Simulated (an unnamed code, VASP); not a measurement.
# Cross-check of BN between VASP and the unnamed code, part 2 of 3

One calculation is typed for both programs; each brings its own data sets and cutoff. How far apart do they land? The cell is generated by rule, not measured, and may not be a known phase. The cell is taken from a series of runs on this material, whose earlier steps may have relaxed or scaled it; both programs get it as it stands.

VASP 6.6.1 and the unnamed code.

So far: Set-up; VASP: zone-centre phonons, PBEsol.

## 2. VASP: zone-centre phonons, PBEsol (continued)

Level of this step: PBEsol; plane waves and PAW (B, N); invented cell (VASP).

From OUTCAR (step 2):

```text
ion  position               nearest neighbor table
   1  0.250  0.250  0.000-   5 1.55   6 1.55   7 1.55   8 1.55   2 1.98   2 1.98   4 2.15   3 2.15

  LATTYP: Found a base centered orthorhombic cell.
 ALAT       =     3.9602374552
 B/A-ratio  =     2.1688691332
 C/A-ratio  =     0.9756778145

 Subroutine GETGRP returns: Found  8 space group operations
 (whereof  4 operations were pure point group operations)

The static configuration has the point symmetry C_2h.
 The point group associated with its full space group is D_2h.

 Found     84 irreducible k-points:

   k-points           NKPTS =     84   k-points in BZ     NKDIM =     84   number of bands    NBANDS=     24

   dimension x,y,z NGX =    40 NGY =   40 NGZ =   32
   dimension x,y,z NGXF=    80 NGYF=   80 NGZF=   64

   ENCUT  =  600.0 eV  44.10 Ry    6.64 a.u.   9.45  9.45  7.72*2*pi/ulx,y,z

   NELECT =      32.0000    total number of electrons

 k-points in reciprocal lattice and weights: Automatic mesh
   0.00000000  0.00000000  0.00000000       0.003
   0.12500000  0.00000000  0.00000000       0.010
   0.25000000  0.00000000  0.00000000       0.010
   0.37500000  0.00000000  0.00000000       0.010
   0.50000000  0.00000000  0.00000000       0.005
   0.12500000  0.12500000  0.00000000       0.005
   0.25000000  0.12500000  0.00000000       0.010
   0.37500000  0.12500000  0.00000000       0.010
   0.50000000  0.12500000  0.00000000       0.010
[...]
-0.25000000  0.25000000  0.50000000       0.005
[...]
1 f  =   32.432888 THz   203.781847 2PiTHz 1081.844701 cm-1   134.131588 meV
             X         Y         Z           dx          dy          dz
      0.990059  0.000000  0.000000    -0.000000    0.546065   -0.000000
      2.970178  0.000000  0.000000     0.000000    0.546065   -0.000000
      0.990059 -2.147309  0.000000     0.000000   -0.434530   -0.000000
      0.990059  2.147309  0.000000     0.000000   -0.434530   -0.000000
      1.980119 -3.294216  0.646705     0.000000   -0.049014   -0.064001
      1.980119  1.000402  3.217211    -0.000000   -0.049014    0.064001
      1.980119  3.294216  3.217211    -0.000000   -0.049014   -0.064001
      1.980119 -1.000402  0.646705     0.000000   -0.049014    0.064001

   2 f  =   29.070772 THz   182.657049 2PiTHz  969.696582 cm-1   120.226999 meV
             X         Y         Z           dx          dy          dz
      0.990059  0.000000  0.000000    -0.000000    0.000000    0.417992
      2.970178  0.000000  0.000000     0.000000    0.000000    0.417992
      0.990059 -2.147309  0.000000     0.323942   -0.000000    0.178879
      0.990059  2.147309  0.000000    -0.323942   -0.000000    0.178879
      1.980119 -3.294216  0.646705     0.000000   -0.159258   -0.262316
      1.980119  1.000402  3.217211    -0.000000    0.159258   -0.262316
      1.980119  3.294216  3.217211    -0.000000   -0.159258   -0.262316
      1.980119 -1.000402  0.646705     0.000000    0.159258   -0.262316

   3 f  =   28.794624 THz   180.921960 2PiTHz  960.485278 cm-1   119.084944 meV
             X         Y         Z           dx          dy          dz
      0.990059  0.000000  0.000000    -0.000000    0.000000    0.000000
      2.970178  0.000000  0.000000     0.000000   -0.000000    0.000000
      0.990059 -2.147309  0.000000     0.000000    0.000000    0.000000
      0.990059  2.147309  0.000000    -0.000000    0.000000    0.000000
      1.980119 -3.294216  0.646705     0.000000    0.477109    0.149557
      1.980119  1.000402  3.217211    -0.000000    0.477109   -0.149557
      1.980119  3.294216  3.217211    -0.000000   -0.477109   -0.149557
      1.980119 -1.000402  0.646705     0.000000   -0.477109    0.149557

   4 f  =   28.688371 THz   180.254352 2PiTHz  956.941054 cm-1   118.645516 meV
             X         Y         Z           dx          dy          dz
      0.990059  0.000000  0.000000    -0.695276   -0.000000   -0.000000
      2.970178  0.000000  0.000000     0.695276   -0.000000   -0.000000
      0.990059 -2.147309  0.000000    -0.000000    0.000000   -0.000000
      0.990059  2.147309  0.000000     0.000000    0.000000   -0.000000
      1.980119 -3.294216  0.646705    -0.000000    0.018605   -0.089158
      1.980119  1.000402  3.217211     0.000000   -0.018605   -0.089158
      1.980119  3.294216  3.217211     0.000000   -0.018605    0.089158
      1.980119 -1.000402  0.646705    -0.000000    0.018605    0.089158

   5 f  =   26.300614 THz   165.251634 2PiTHz  877.294065 cm-1   108.770552 meV
             X         Y         Z           dx          dy          dz
      0.990059  0.000000  0.000000     0.000000   -0.349693    0.000000
      2.970178  0.000000  0.000000     0.000000    0.349693    0.000000
      0.990059 -2.147309  0.000000     0.000000   -0.000000   -0.000000
      0.990059  2.147309  0.000000    -0.000000   -0.000000    0.000000
      1.980119 -3.294216  0.646705    -0.434577    0.000000    0.000000
      1.980119  1.000402  3.217211     0.434577    0.000000   -0.000000
      1.980119  3.294216  3.217211     0.434577   -0.000000    0.000000
      1.980119 -1.000402  0.646705    -0.434577   -0.000000   -0.000000

   6 f  =   23.760054 THz   149.288825 2PiTHz  792.550107 cm-1    98.263645 meV
             X         Y         Z           dx          dy          dz
      0.990059  0.000000  0.000000     0.000000    0.000000   -0.096762
      2.970178  0.000000  0.000000    -0.000000   -0.000000   -0.096762
      0.990059 -2.147309  0.000000     0.592120    0.000000   -0.143941
      0.990059  2.147309  0.000000    -0.592120    0.000000   -0.143941
      1.980119 -3.294216  0.646705     0.000000    0.220149    0.105784
      1.980119  1.000402  3.217211    -0.000000   -0.220149    0.105784
      1.980119  3.294216  3.217211    -0.000000    0.220149    0.105784
      1.980119 -1.000402  0.646705     0.000000   -0.220149    0.105784

   7 f  =   21.966224 THz   138.017854 2PiTHz  732.714352 cm-1    90.844961 meV
             X         Y         Z           dx          dy          dz
      0.990059  0.000000  0.000000    -0.000000   -0.000000    0.000000
      2.970178  0.000000  0.000000     0.000000    0.000000   -0.000000
      0.990059 -2.147309  0.000000     0.000000   -0.063568   -0.000000
      0.990059  2.147309  0.000000     0.000000    0.063568    0.000000
      1.980119 -3.294216  0.646705     0.497975    0.000000    0.000000
      1.980119  1.000402  3.217211    -0.497975    0.000000   -0.000000
      1.980119  3.294216  3.217211     0.497975    0.000000    0.000000
      1.980119 -1.000402  0.646705    -0.497975   -0.000000   -0.000000

   8 f  =   20.694674 THz   130.028471 2PiTHz  690.300018 cm-1    85.586256 meV
             X         Y         Z           dx          dy          dz
      0.990059  0.000000  0.000000    -0.000000    0.000000    0.304842
      2.970178  0.000000  0.000000    -0.000000   -0.000000    0.304842
      0.990059 -2.147309  0.000000    -0.205876   -0.000000   -0.003914
      0.990059  2.147309  0.000000     0.205876   -0.000000   -0.003914
      1.980119 -3.294216  0.646705     0.000000    0.406059   -0.132106
      1.980119  1.000402  3.217211     0.000000   -0.406059   -0.132106
      1.980119  3.294216  3.217211     0.000000    0.406059   -0.132106
      1.980119 -1.000402  0.646705     0.000000   -0.406059   -0.132106

   9 f  =   19.952390 THz   125.364563 2PiTHz  665.540086 cm-1    82.516417 meV
             X         Y         Z           dx          dy          dz
      0.990059  0.000000  0.000000     0.537527   -0.000000    0.000000
      2.970178  0.000000  0.000000     0.537527    0.000000   -0.000000
      0.990059 -2.147309  0.000000     0.081902    0.000000   -0.237020
      0.990059  2.147309  0.000000     0.081902   -0.000000    0.237020
      1.980119 -3.294216  0.646705    -0.272194    0.000000   -0.000000
      1.980119  1.000402  3.217211    -0.272194   -0.000000   -0.000000
      1.980119  3.294216  3.217211    -0.272194    0.000000   -0.000000
      1.980119 -1.000402  0.646705    -0.272194   -0.000000   -0.000000

  10 f  =   17.522099 THz   110.094593 2PiTHz  584.474298 cm-1    72.465545 meV
             X         Y         Z           dx          dy          dz
      0.990059  0.000000  0.000000    -0.000000    0.000000    0.000000
      2.970178  0.000000  0.000000     0.000000   -0.000000   -0.000000
      0.990059 -2.147309  0.000000    -0.000000   -0.000000    0.000000
      0.990059  2.147309  0.000000     0.000000   -0.000000    0.000000
      1.980119 -3.294216  0.646705     0.000000   -0.149557    0.477109
      1.980119  1.000402  3.217211     0.000000   -0.149557   -0.477109
      1.980119  3.294216  3.217211    -0.000000    0.149557   -0.477109
      1.980119 -1.000402  0.646705    -0.000000    0.149557    0.477109

  11 f  =   17.359401 THz   109.072336 2PiTHz  579.047304 cm-1    71.792683 meV
             X         Y         Z           dx          dy          dz
      0.990059  0.000000  0.000000     0.000000    0.614585   -0.000000
      2.970178  0.000000  0.000000     0.000000   -0.614585    0.000000
      0.990059 -2.147309  0.000000    -0.000000   -0.000000    0.000000
      0.990059  2.147309  0.000000    -0.000000   -0.000000   -0.000000
    [... 145 further lines ...]
      1.980119  3.294216  3.217211    -0.182892   -0.000000    0.000000
      1.980119 -1.000402  0.646705    -0.182892   -0.000000   -0.000000

 MACROSCOPIC STATIC DIELECTRIC TENSOR IONIC CONTRIBUTION
 ------------------------------------------------------
           6.610284    -0.000000    -0.000000
           0.000000     0.799134    -0.000000
          -0.000000    -0.000000     1.154117
 ------------------------------------------------------

 ELASTIC MODULI CONTR FROM IONIC RELAXATION (kBar)
 Direction    XX          YY          ZZ          XY          YZ          ZX
 --------------------------------------------------------------------------------
 XX       -2428.9802  -1109.4799  -1293.9414      0.0000      0.0000      0.0000
 YY       -1109.4799   -726.1517   -538.1465      0.0000     -0.0000      0.0000
 ZZ       -1293.9414   -538.1465   -702.0437      0.0000      0.0000      0.0000
 XY           0.0000      0.0000      0.0000  -1202.8184      0.0000      0.0000
 YZ           0.0000     -0.0000     -0.0000      0.0000   -259.8493      0.0000
 ZX           0.0000      0.0000      0.0000      0.0000      0.0000  -1270.7828
 --------------------------------------------------------------------------------

 PIEZOELECTRIC TENSOR IONIC CONTR  for field in x, y, z        (C/m^2)
          XX          YY          ZZ          XY          YZ          ZX
  --------------------------------------------------------------------------------
  x     0.00000     0.00000     0.00000    -0.00000     0.00000     0.00000
  y    -0.00000    -0.00000    -0.00000     0.00000    -0.00000    -0.00000
  z    -0.00000    -0.00000    -0.00000    -0.00000    -0.00000     0.00000
```

The gap is read on the k-mesh alone, so it is an upper bound where the band edges lie off the mesh. Energies printed during the response cycles are not total energies of the cell. The dielectric response converges more slowly with the mesh than energies do, so tensor and charges may still move on a finer one. With imaginary modes the cell is no minimum, so the ionic parts of its dielectric, piezoelectric and elastic tensors have no meaning. The PAW data sets were made with PBE, which is usual practice but a small mismatch for other functionals.

(Part 2 of 3 ends here.)

[Lines on the potential files, build, host, timing and source positions are cut from VASP's logs without a mark.]

[Logs are printed without paths, hosts, clocks, repeated set-up lines and the standing remarks that a program may print on its own settings, such as how far it seeks lower states.]

[Hosts, paths, dates, database ids (printed as entryN), source tags and the programs' standing remarks are cut or masked in the printed files.]
